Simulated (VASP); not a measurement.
# YSi2 (P6/mmm) in VASP: vibrations by perturbation theory with PBEsol

Aim: the vibrations by perturbation theory of YSi2 with PBEsol.

Everything below comes from runs of VASP 6.6.1. Logs are shortened: lines on timing, memory, paths and dates and some standing lists are left out, and cuts for length are marked.

## (1) The cell of the first run

It takes space group P6/mmm (No. 191, hexagonal). The conventional cell has a = 4.075 Å, b = 4.075 Å, c = 3.883 Å, α = 90.00°, β = 90.00°, γ = 120.00°. Y (site symmetry 6/mmm) has 12 Si at 3.05 Å and 2 Y at 3.88 Å within 4.0 Å. Si (site symmetry -6m2) has 3 Si at 2.35 Å and 6 Y at 3.05 Å within 3.1 Å.

## (2) Vibrations by perturbation theory, PBEsol

Input file INCAR:

```
SYSTEM = YSi2
PREC = Accurate
ENCUT = 520
EDIFF = 1E-8
ISMEAR = 1
SIGMA = 0.2
LREAL = .False.
LASPH = .True.
NELM = 100
ALGO = Normal
ISIF = 2
LWAVE = .False.
LCHARG = .True.
GGA = PS
NBANDS = 16
IBRION = 8
NSW = 1
```

Input file KPOINTS:

```
regular mesh
0
Gamma
  10 10 10
  0 0 0
```

Input file POSCAR:

```
YSi2
1.0
    4.0751285131      0.0000000000      0.0000000000
   -2.0375642566      3.5291648160      0.0000000000
    0.0000000000      0.0000000000      3.8832122622
Y Si
1 2
Direct
    0.0000000000      0.0000000000      0.0000000000
    0.3333333333      0.6666666667      0.5000000000
    0.6666666667      0.3333333333      0.5000000000
```

Potentials or basis: VASP PAW PBE potentials, release 64 (Y_sv, Si).

Command:

```console
> cat potpaw_PBE.64/Y_sv/POTCAR potpaw_PBE.64/Si/POTCAR > POTCAR
> mpirun -np 1 vasp_std > vasp.out
```

OUTCAR:

```text
SYSTEM = YSi2
   PREC = Accurate
   ENCUT = 520
   EDIFF = 1E-8
   ISMEAR = 1
   LREAL = .False.
   LASPH = .True.
   NELM = 100
   ISIF = 2
   GGA = PS
   IBRION = 8
   NSW = 1

 ion  position               nearest neighbor table
   1  0.000  0.000  0.000-   2 3.05   3 3.05   2 3.05   3 3.05   2 3.05   2 3.05   3 3.05   3 3.05
                             3 3.05   3 3.05   2 3.05   2 3.05
   2  0.333  0.667  0.500-   3 2.35   3 2.35   3 2.35   1 3.05   1 3.05   1 3.05   1 3.05   1 3.05
                             1 3.05
   3  0.667  0.333  0.500-   2 2.35   2 2.35   2 2.35   1 3.05   1 3.05   1 3.05   1 3.05   1 3.05
                             1 3.05

  LATTYP: Found a hexagonal cell.
 ALAT       =     4.0751285131
 C/A-ratio  =     0.9529054727

  Lattice vectors:

 A1 = (   4.0751285131,   0.0000000000,   0.0000000000)
 A2 = (  -2.0375642566,   3.5291648160,   0.0000000000)
 A3 = (   0.0000000000,   0.0000000000,   3.8832122622)

Analysis of symmetry for initial positions (statically):
=====================================================================
 Subroutine PRICEL returns:
 Original cell was already a primitive cell.

 Routine SETGRP: Setting up the symmetry group for a
 hexagonal supercell.

 Subroutine GETGRP returns: Found 24 space group operations
 (whereof 24 operations were pure point group operations)
 out of a pool of 24 trial point group operations.

The static configuration has the point symmetry D_6h.

Analysis of symmetry for dynamics (positions and initial velocities):
=====================================================================
 Subroutine PRICEL returns:
 Original cell was already a primitive cell.

 Routine SETGRP: Setting up the symmetry group for a
 hexagonal supercell.

 Subroutine GETGRP returns: Found 24 space group operations
 (whereof 24 operations were pure point group operations)
 out of a pool of 24 trial point group operations.

The dynamic configuration has the point symmetry D_6h.

 Subroutine INISYM returns: Found 24 space group operations
 (whereof 24 operations are pure point group operations),
 and found     1 'primitive' translations

----------------------------------------------------------------------------------------

                                     Primitive cell

  volume of cell :      55.8476

  direct lattice vectors                    reciprocal lattice vectors
     4.075128513  0.000000000  0.000000000     0.245391034  0.141676580  0.000000000
    -2.037564257  3.529164816  0.000000000     0.000000000  0.283353159  0.000000000
     0.000000000  0.000000000  3.883212262     0.000000000  0.000000000  0.257518758

  length of vectors
     4.075128513  4.075128513  3.883212262     0.283353159  0.283353159  0.257518758

  position of ions in fractional coordinates (direct lattice)
     0.000000000  0.000000000  0.000000000
     0.333333333  0.666666667  0.500000000
     0.666666667  0.333333333  0.500000000

  ion indices of the primitive-cell ions
   primitive index   ion index
                 1           1
                 2           2
                 3           3

----------------------------------------------------------------------------------------

 KPOINTS: regular mesh

Automatic generation of k-mesh.
 Grid dimensions read from file:
 generate k-points for:   10   10   10

 Generating k-lattice:

  Cartesian coordinates                     Fractional coordinates (reciprocal lattice)
     0.024539103  0.014167658  0.000000000     0.100000000  0.000000000  0.000000000
     0.000000000  0.028335316  0.000000000     0.000000000  0.100000000  0.000000000
     0.000000000  0.000000000  0.025751876     0.000000000  0.000000000  0.100000000

  Length of vectors
     0.028335316  0.028335316  0.025751876

  Shift w.r.t. Gamma in fractional coordinates (k-lattice)
     0.000000000  0.000000000  0.000000000

 Subroutine IBZKPT returns following result:
 ===========================================

 Found     84 irreducible k-points:

 Following reciprocal coordinates:
            Coordinates               Weight
  0.000000  0.000000  0.000000      1.000000
  0.100000 -0.000000  0.000000      6.000000
  0.200000 -0.000000  0.000000      6.000000
[... 46 lines left out ...]
   ISIF   =      2    stress and relaxation
   ISYM   =      2    0-nonsym 1-usesym 2-fastsym
   POTIM  = 0.5000    time-step for ionic-motion
   TEBEG  =    0.0;   TEEND  =   0.0 temperature during run
   PSTRESS=    0.0 pullay stress
   NELECT =      19.0000    total number of electrons
   NUPDOWN=      -1.0000    fix difference up-down
   EMIN   =  10.00;   EMAX   =-10.00  energy-range for DOS
   EFERMI =   0.00;   METHOD = LEGACY
   ISMEAR =     1;   SIGMA  =   0.20  broadening in eV -4-tet -1-fermi 0-gaus
   EFERMI_NEDOS =   21; number of points for ismear=-14 and -15
   IALGO  =     38    algorithm
   IMIX   =      4    mixing-type and parameters
     AMIX     =   0.40;   BMIX     =  1.00
     AMIX_MAG =   1.60;   BMIX_MAG =  1.00
  volume/ion in A,a.u.               =      18.62       125.63
  Fermi-wavevector in a.u.,A,eV,Ry     =   1.142855  2.159683 17.770817  1.306118
  Thomas-Fermi vector in A             =   2.279552
   LORBIT       =      0    0 simple, 1 ext, 2 COOP (PROOUT), +10 PAW based schemes
   GGA     = PS    functional components
   LHFCALC =     F    Hartree Fock is set to
   AEXX    =    0.0000 exact exchange contribution
   IVDW    =     0    specifies the selected vdW correction
   LEPSILON=     F    determine dielectric tensor
   LRPA    =     F    only Hartree local field effects (RPA)
 non-spin polarized calculation
 Methfessel and Paxton  Order N= 1 SIGMA  =   0.20
  energy-cutoff  :      520.00
  volume of cell :       55.85
 maximum number of plane-waves:      1526
   NGX = 15   NGY = 15   NGZ = 15

--------------------------------------- Ionic step        1  -------------------------------------------

 number of electron      18.9999999 magnetization

 Free energy of the ion-electron system (eV)
  ---------------------------------------------------
  ext. energy  EPLUGINS =         0.00000000
  ---------------------------------------------------
  free energy    TOTEN  =       -20.16993673 eV

  energy without entropy =      -20.16429847  energy(sigma->0) =      -20.16805731

 E-fermi :   7.1659     XC(G=0): -10.7700

 val. band max:        7.1655090249   @ k =   0.3000   0.1000   0.2000
 cond. band min:       7.1697932990   @ k =   0.1000  -0.0000   0.2000
 fundamental gap:      0.0042842741
 Fermi energy:         7.1659239210

 k-point     1 :       0.0000    0.0000    0.0000
  band No.  band energies     occupation
      1     -35.2627      2.00000
      2     -15.2961      2.00000
      3     -15.2961      2.00000
      4     -15.2866      2.00000
      5      -4.9672      2.00000
      6       3.6738      2.00000
[... 433 lines left out ...]
      3     -15.3443      2.00000
      4     -15.2789      2.00000
      5      -2.6513      2.00000
      6      -1.2548      2.00000
[... 8 lines left out ...]
     15      11.5603      0.00000
     16      13.3523      0.00000

 [... further k-points ...]

------------------------ aborting loop because EDIFF is reached ----------------------------------------

  FORCE on cell =-STRESS in cart. coord.  units (eV):
  Direction    XX          YY          ZZ          XY          YZ          ZX
  --------------------------------------------------------------------------------------
  -------------------------------------------------------------------------------------
  Total       -0.0196888     -0.0196888     -0.0045829      0.0000000     -0.0000000      0.0000000
  in kB       -0.5648410     -0.5648410     -0.1314756      0.0000000     -0.0000000      0.0000000
  external PRESSURE =      -0.4203859 kB  Pullay stress =       0.0000000 kB

 VOLUME and BASIS-vectors are now :
 -----------------------------------------------------------------------------
  energy-cutoff  :      520.00
  volume of cell :       55.85
      direct lattice vectors                 reciprocal lattice vectors
     4.075128513  0.000000000  0.000000000     0.245391034  0.141676580  0.000000000
    -2.037564257  3.529164816  0.000000000     0.000000000  0.283353159  0.000000000
     0.000000000  0.000000000  3.883212262     0.000000000  0.000000000  0.257518758

 POSITION                                       TOTAL-FORCE (eV/Angst)
 -----------------------------------------------------------------------------------
      0.00000      0.00000      0.00000        -0.000000      0.000000      0.000000
     -0.00000      2.35278      1.94161         0.000000     -0.000000      0.000000
      2.03756      1.17639      1.94161        -0.000000      0.000000     -0.000000
 -----------------------------------------------------------------------------------
    total drift:                                0.000000     -0.000000      0.000000

  FREE ENERGIE OF THE ION-ELECTRON SYSTEM (eV)
  ---------------------------------------------------
  free  energy   TOTEN  =       -20.1699367270 eV

  energy  without entropy=      -20.1642984748  energy(sigma->0) =      -20.16805731

[... ionic steps 2 to 3 ...]

--------------------------------------- Ionic step        4  -------------------------------------------

------------------------ aborting loop because EDIFF is reached ----------------------------------------
[... 11 lines left out ...]
[... ionic steps 8 to 8 ...]

--------------------------------------- Ionic step        9  -------------------------------------------

 Free energy of the ion-electron system (eV)
  ---------------------------------------------------
  ---------------------------------------------------
  free energy    TOTEN  =        -0.01957523 eV

  energy without entropy =       -0.01957523

------------------------ aborting loop because EDIFF is reached ----------------------------------------

 INTERNAL STRAIN TENSOR  FOR ION    2  DIRECTION 3   (eV/Angst):
 -----------------------------------------------------------------------------
    -0.01284 -0.00000 -0.00000
     0.00000 -0.01284  0.00000
     0.00000  0.00000  0.02076

 INTERNAL STRAIN TENSOR FOR ION    3 for displacements in x,y,z  (eV/Angst):
          X           Y           Z          XY          YZ          ZX
  --------------------------------------------------------------------------------
  x    -0.00000     0.00000    -0.00000     8.07710     0.00000     0.00000
  y     8.07710    -8.07710    -0.00000     0.00000     0.00000     0.00000
  z     0.00000     0.00000     0.00000     0.00000     0.00000    -0.00000

 SECOND DERIVATIVES (NOT SYMMETRIZED)
 ------------------------------------
               1X          1Y          1Z          2X          2Y          2Z          3X          3Y          3Z
  1X    -4.102970    0.000000    0.000000    2.051485   -0.000000    0.000000    2.051485   -0.000000    0.000000
  1Y     0.000000   -4.102970    0.000000   -0.000000    2.051485    0.000000   -0.000000    2.051485    0.000000
  1Z     0.000000   -0.000000   -9.059272    0.000000    0.000000    4.529636   -0.000000    0.000000    4.529636
  2X     2.088653   -0.000000    0.000000   -9.300230    0.000000    0.000000    7.211576   -0.000000    0.000000
  2Y    -0.000000    2.088653    0.000000    0.000000   -9.300230    0.000000   -0.000000    7.211576    0.000000
  2Z    -0.000000    0.000000    4.528218    0.000000   -0.000000   -3.229350    0.000000    0.000000   -1.298868
  3X     2.088653   -0.000000    0.000000    7.211576   -0.000000    0.000000   -9.300230    0.000000    0.000000
  3Y    -0.000000    2.088653    0.000000   -0.000000    7.211576    0.000000    0.000000   -9.300230    0.000000
  3Z    -0.000000    0.000000    4.528218    0.000000    0.000000   -1.298868    0.000000   -0.000000   -3.229350

 Eigenvectors and eigenvalues of the dynamical matrix
 ----------------------------------------------------

   1 f  =   11.987008 THz    75.316593 2PiTHz  399.843550 cm-1    49.574260 meV
             X         Y         Z           dx          dy          dz
      0.000000  0.000000  0.000000     0.000000   -0.000000    0.000000
     -0.000000  2.352777  1.941606    -0.617619    0.344306   -0.000000
      2.037564  1.176388  1.941606     0.617619   -0.344306   -0.000000
[... 43 lines left out ...]
   9 f/i=    0.023685 THz     0.148817 2PiTHz    0.790047 cm-1     0.097953 meV
             X         Y         Z           dx          dy          dz
      0.000000  0.000000  0.000000    -0.781938   -0.075126    0.000000
     -0.000000  2.352777  1.941606    -0.435561   -0.041847    0.000000
      2.037564  1.176388  1.941606    -0.435561   -0.041847    0.000000

--------------------------------------------------------------------------------------------------------

 ELASTIC MODULI CONTR FROM IONIC RELAXATION (kBar)
 Direction    XX          YY          ZZ          XY          YZ          ZX
 --------------------------------------------------------------------------------
 XX        -226.7006    226.7006      0.0000      0.0000      0.0000      0.0000
 YY         226.7006   -226.7006     -0.0000      0.0000      0.0000     -0.0000
 ZZ           0.0000     -0.0000     -0.0000      0.0000      0.0000     -0.0000
 XY           0.0000      0.0000      0.0000   -226.7006      0.0000      0.0000
 YZ           0.0000      0.0000      0.0000      0.0000      0.0000      0.0000
 ZX           0.0000     -0.0000     -0.0000      0.0000      0.0000     -0.0000
 --------------------------------------------------------------------------------
```

Run time: 11 min. Hardware: 1 thread of Intel Xeon 6975P-C (Granite Rapids), shared host; peak memory 0.7 GiB.

Results:

```yaml
Highest_phonon_frequency_at_Γ_LO-TO_splitting_left_out: 400 cm⁻¹
```

Phonon frequencies in cm⁻¹ (negative: imaginary):
```tsv
q point	frequencies
(0.000, 0.000, 0.000)	-1 -1 0 137 181 181 267 400 400
```

Caveat: the PAW data sets were made with another functional, which shifts forces and pressure a little.
